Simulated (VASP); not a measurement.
```xyz
2
Lattice="0.0000 2.1200 2.1200 2.1200 0.0000 2.1200 2.1200 2.1200 0.0000" Properties=species:S:1:pos:R:3 pbc="T T T"
Ti     0.0000     0.0000     0.0000
N      2.1200     2.1200     2.1200
```

The base run (VASP): PBE GGA, plane waves, VASP's PBE PAW potentials (set 64). Numerical set-up: 520 eV cut-off, 13×13×13 Γ-centred mesh, first-order Methfessel-Paxton smearing of 0.10 eV, potentials Ti_sv N.

One setting is varied; ΔE counts from the base run. The base run took about 10 core-seconds. The timings are rough (shared machines, no repeats); factors under 2 mean little.

Pressures at a finite cut-off, here 520 eV, hold a Pulay part, which wasn't tested here.

| setting | cost over the base run | electronic steps | ΔE (meV/atom) | pressure (GPa) |
|---|---|---|---|---|
| KPOINTS 5×5×5 Monkhorst-Pack mesh | about 1/4 | 14 | 6.3 | 1.93 |
| KPOINTS 7×7×7 Monkhorst-Pack mesh | about 1/3 | 14 | 2.1 | 1.78 |
| base run | reference | 14 | 0.0 | 1.70 |
| KPOINTS 10×10×10 Monkhorst-Pack mesh | within a factor of 2 | 14 | 1.5 | 1.76 |
| KPOINTS 14×14×14 Monkhorst-Pack mesh | (withheld) | 14 | (withheld) | (withheld) |

Q: Some entries are withheld; supply them.

A: 
- KPOINTS 14×14×14 Monkhorst-Pack mesh, cost over the base run: about 3 times
- KPOINTS 14×14×14 Monkhorst-Pack mesh, ΔE (meV/atom): 0.3
- KPOINTS 14×14×14 Monkhorst-Pack mesh, pressure (GPa): 1.72

Left out are runs that failed, have no time on record or changed the cell.

The compound is TiN in the rock salt structure. The cell was not relaxed at this level.
